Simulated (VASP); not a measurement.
# LiMg (P4/mmm) in VASP: relaxation of cell and atoms with PBEsol

Aim: the relaxation of cell and atoms of LiMg with PBEsol.

All numbers are computed with VASP 6.6.1; they aren't measurements. Logs are shortened: lines on timing, memory, paths and dates and some standing lists are left out, and cuts for length are marked.

## 1. The cell of the first run

Symmetry: P4/mmm, No. 123, tetragonal system. Conventional cell: a = 3.110 Å, b = 3.110 Å, c = 4.199 Å, α = 90.00°, β = 90.00°, γ = 90.00°. Within 4.0 Å of Li (site symmetry 4/mmm) lie 8 Mg at 3.04 Å and 4 Li at 3.11 Å. Mg (site symmetry 4/mmm) has 8 Li at 3.04 Å and 4 Mg at 3.11 Å within 4.0 Å.

## 2. Relaxation of cell and atoms, PBEsol

Input file INCAR:

```
SYSTEM = LiMg
PREC = Accurate
ENCUT = 750
EDIFF = 1E-7
ISMEAR = 1
SIGMA = 0.05
LREAL = .False.
LASPH = .True.
NELM = 120
ALGO = Normal
ISIF = 3
LWAVE = .False.
LCHARG = .False.
GGA = PS
IBRION = 2
NSW = 80
EDIFFG = -0.01
GGA_COMPAT = .False.
NELMIN = 4
```

Input file KPOINTS:

```
regular mesh
0
Gamma
  7 7 5
  0 0 0
```

Input file POSCAR:

```
LiMg
1.0
    3.1100000000      0.0000000000      0.0000000000
    0.0000000000      3.1100000000      0.0000000000
    0.0000000000      0.0000000000      4.1985000000
Li Mg
1 1
Direct
    0.0000000000      0.0000000000      0.0000000000
    0.5000000000      0.5000000000      0.5000000000
```

Potentials or basis: VASP PAW PBE potentials, release 64 (Li_sv, Mg).

Command:

```console
cat potpaw_PBE.64/Li_sv/POTCAR potpaw_PBE.64/Mg/POTCAR > POTCAR
mpirun -np 1 vasp_std > vasp.out
```

OUTCAR:

```text
SYSTEM = LiMg
   PREC = Accurate
   ENCUT = 750
   EDIFF = 1E-7
   ISMEAR = 1
   LREAL = .False.
   LASPH = .True.
   NELM = 120
   ISIF = 3
   GGA = PS
   IBRION = 2
   NSW = 80
   EDIFFG = -0.01
   NELMIN = 4

 ion  position               nearest neighbor table
   1  0.000  0.000  0.000-   2 3.04   2 3.04   2 3.04   2 3.04   2 3.04   2 3.04   2 3.04   2 3.04

   2  0.500  0.500  0.500-   1 3.04   1 3.04   1 3.04   1 3.04   1 3.04   1 3.04   1 3.04   1 3.04

  LATTYP: Found a simple tetragonal cell.
 ALAT       =     3.1100000000
 C/A-ratio  =     1.3500000000

  Lattice vectors:

 A1 = (   3.1100000000,   0.0000000000,   0.0000000000)
 A2 = (   0.0000000000,   3.1100000000,   0.0000000000)
 A3 = (   0.0000000000,   0.0000000000,   4.1985000000)

Analysis of symmetry for initial positions (statically):
=====================================================================
 Subroutine PRICEL returns:
 Original cell was already a primitive cell.

 Routine SETGRP: Setting up the symmetry group for a
 simple tetragonal supercell.

 Subroutine GETGRP returns: Found 16 space group operations
 (whereof 16 operations were pure point group operations)
 out of a pool of 16 trial point group operations.

The static configuration has the point symmetry D_4h.

Analysis of symmetry for dynamics (positions and initial velocities):
=====================================================================
 Subroutine PRICEL returns:
 Original cell was already a primitive cell.

 Routine SETGRP: Setting up the symmetry group for a
 simple tetragonal supercell.

 Subroutine GETGRP returns: Found 16 space group operations
 (whereof 16 operations were pure point group operations)
 out of a pool of 16 trial point group operations.

The dynamic configuration has the point symmetry D_4h.

 Subroutine INISYM returns: Found 16 space group operations
 (whereof 16 operations are pure point group operations),
 and found     1 'primitive' translations

----------------------------------------------------------------------------------------

                                     Primitive cell
[... 92 lines left out ...]
   LREAL  =      F    real-space projection
   EDIFFG = -.1E-01   stopping-criterion for IOM
   NSW    =     80    number of steps for IOM
   IBRION =      2    ionic relax: 0-MD 1-quasi-New 2-CG
   NFREE  =      1    steps in history (QN), initial steepest desc. (CG)
   ISIF   =      3    stress and relaxation
   ISYM   =      2    0-nonsym 1-usesym 2-fastsym
   POTIM  = 0.5000    time-step for ionic-motion
   TEBEG  =    0.0;   TEEND  =   0.0 temperature during run
   PSTRESS=    0.0 pullay stress
   NELECT =       5.0000    total number of electrons
   NUPDOWN=      -1.0000    fix difference up-down
   EMIN   =  10.00;   EMAX   =-10.00  energy-range for DOS
   EFERMI =   0.00;   METHOD = LEGACY
   ISMEAR =     1;   SIGMA  =   0.05  broadening in eV -4-tet -1-fermi 0-gaus
   EFERMI_NEDOS =   21; number of points for ismear=-14 and -15
   IALGO  =     38    algorithm
   IMIX   =      4    mixing-type and parameters
     AMIX     =   0.40;   BMIX     =  1.00
     AMIX_MAG =   1.60;   BMIX_MAG =  1.00
  volume/ion in A,a.u.               =      20.30       137.02
  Fermi-wavevector in a.u.,A,eV,Ry     =   0.814441  1.539071  9.024946  0.663315
  Thomas-Fermi vector in A             =   1.924349
   LORBIT       =      0    0 simple, 1 ext, 2 COOP (PROOUT), +10 PAW based schemes
   GGA     = PS    functional components
   LHFCALC =     F    Hartree Fock is set to
   AEXX    =    0.0000 exact exchange contribution
   IVDW    =     0    specifies the selected vdW correction
   LEPSILON=     F    determine dielectric tensor
   LRPA    =     F    only Hartree local field effects (RPA)
 conjugate gradient relaxation of ions
 non-spin polarized calculation
 Methfessel and Paxton  Order N= 1 SIGMA  =   0.05
  energy-cutoff  :      750.00
  volume of cell :       40.61
 maximum number of plane-waves:      1910
 NGX is ok and might be reduce to    28
   NGX = 13   NGY = 13   NGZ = 19

--------------------------------------- Ionic step        1  -------------------------------------------

 number of electron       4.9999995 magnetization

 Free energy of the ion-electron system (eV)
  ---------------------------------------------------
  ext. energy  EPLUGINS =         0.00000000
  ---------------------------------------------------
  free energy    TOTEN  =        -3.77396034 eV

  energy without entropy =       -3.77375083  energy(sigma->0) =       -3.77389050

------------------------ aborting loop because EDIFF is reached ----------------------------------------

  FORCE on cell =-STRESS in cart. coord.  units (eV):
  Direction    XX          YY          ZZ          XY          YZ          ZX
  --------------------------------------------------------------------------------------
  -------------------------------------------------------------------------------------
  Total        0.0004797      0.0004797      0.0501011      0.0000000      0.0000000      0.0000000
  in kB        0.0189278      0.0189278      1.9767107      0.0000000      0.0000000      0.0000000
  external PRESSURE =       0.6715221 kB  Pullay stress =       0.0000000 kB
[... 59 lines left out ...]
--------------------------------------- Ionic step        3  -------------------------------------------

 number of electron       4.9999996 magnetization

 Free energy of the ion-electron system (eV)
  ---------------------------------------------------
  ext. energy  EPLUGINS =         0.00000000
  ---------------------------------------------------
  free energy    TOTEN  =        -3.77407095 eV

  energy without entropy =       -3.77385798  energy(sigma->0) =       -3.77399996

 E-fermi :   1.7825     XC(G=0):  -8.0298

 val. band max:        1.7049712769   @ k =   0.1429   0.1429   0.2000
 cond. band min:       1.7955364798   @ k =   0.4286   0.2857   0.0000
 fundamental gap:      0.0905652028
 Fermi energy:         1.7824787740

 k-point     1 :       0.0000    0.0000    0.0000
  band No.  band energies     occupation
      1     -43.7543      2.00000
      2      -3.8687      2.00000
      3       2.9170      0.00000
      4       5.1027      0.00000
      5       9.4689      0.00000
      6       9.4689      0.00000
[... 199 lines left out ...]
 k-point    24 :       0.4286    0.0000    0.4000
  band No.  band energies     occupation
      1     -43.7488      2.00000
      2      -0.2986      2.00000
      3       1.1017      2.00000
      4       2.3894     -0.00000
      5       4.3110      0.00000
      6      12.9736      0.00000

 [... further k-points ...]
[... 5 lines left out ...]
  --------------------------------------------------------------------------------------
  -------------------------------------------------------------------------------------
  Total       -0.0088280     -0.0088280      0.0091370      0.0000000     -0.0000000     -0.0000000
  in kB       -0.3471407     -0.3471407      0.3592911      0.0000000     -0.0000000     -0.0000000
  external PRESSURE =      -0.1116634 kB  Pullay stress =       0.0000000 kB
[... 17 lines left out ...]
  FREE ENERGIE OF THE ION-ELECTRON SYSTEM (eV)
  ---------------------------------------------------
  free  energy   TOTEN  =        -3.7740709486 eV

  energy  without entropy=       -3.7738579760  energy(sigma->0) =       -3.77399996

 reached required accuracy - stopping structural energy minimisation
```

OSZICAR:

```text
N       E                     dE             d eps       ncg     rms          rms(c)
DAV:   1     0.338150024639E+01    0.33815E+01   -0.16151E+03   360   0.761E+02
DAV:   2    -0.335957695899E+01   -0.67411E+01   -0.63472E+01   456   0.819E+01
DAV:   3    -0.381207568736E+01   -0.45250E+00   -0.45250E+00   534   0.172E+01
[... 16 lines left out ...]
DAV:   1    -0.377407122703E+01   -0.54756E-04   -0.25198E-03   390   0.674E-01    0.478E-02
DAV:   2    -0.377407573138E+01   -0.45044E-05   -0.10840E-04   480   0.102E-01    0.329E-02
DAV:   3    -0.377407123837E+01    0.44930E-05   -0.19228E-05   552   0.330E-02    0.635E-03
DAV:   4    -0.377407096427E+01    0.27409E-06   -0.12984E-06   402   0.116E-02    0.136E-03
DAV:   5    -0.377407094857E+01    0.15698E-07   -0.10141E-07   252   0.304E-03
   3 F= -.37740709E+01 E0= -.37740000E+01  d E =-.110613E-03
```

It took 21 s on 1 thread of Intel Xeon 8481C, shared host; peak memory 0.19 GiB.

Results:

| Quantity | Value |
| --- | --- |
| Free energy | -3.7741 eV |
| Relaxed volume | 20.37 Å³/atom |
| Relaxed cell | a = 3.110 Å, b = 3.110 Å, c = 4.212 Å, α = 90.00°, β = 90.00°, γ = 90.00° |
| Space group after relaxing (to 0.1 Å) | P4/mmm (No. 123) |
| Energy gained by relaxing | 0.1 meV/atom |
| Ionic steps | 3 |
| Pressure after relaxing | 0.0 GPa |
| Band gap on the k mesh | zero (an odd number of electrons rules out a gap without spin polarisation) |

Step by step:
```tsv
step	energy change (eV)	largest force (eV/Å)	pressure (GPa)	volume (Å³)
1	0.0000	0.0000	0.07	40.61
2	-0.0001	0.0000	0.04	40.66
3	-0.0001	0.0000	-0.01	40.74
```

Final structure:
```yaml
crystal:
  lattice:
    - [3.11010, 0.00000, 0.00000]
    - [0.00000, 3.11010, 0.00000]
    - [0.00000, 0.00000, 4.21231]
  atoms:
    - { symbol: Li, position: [0.00000, 0.00000, 0.00000] }
    - { symbol: Mg, position: [0.50000, 0.50000, 0.50000] }
```

Levels at points of the mesh, in eV from the Fermi level:
```csv
k point,band 1,band 2,band 3,band 4,band 5,band 6
"(0.00, 0.00, 0.00)",-45.54,-5.65,1.13,3.32,7.69,7.69
```

Caveat: the PAW data sets were made with another functional, which shifts forces and pressure a little.

The gap in the log of VASP goes by the Fermi energy; the results here count the filled bands.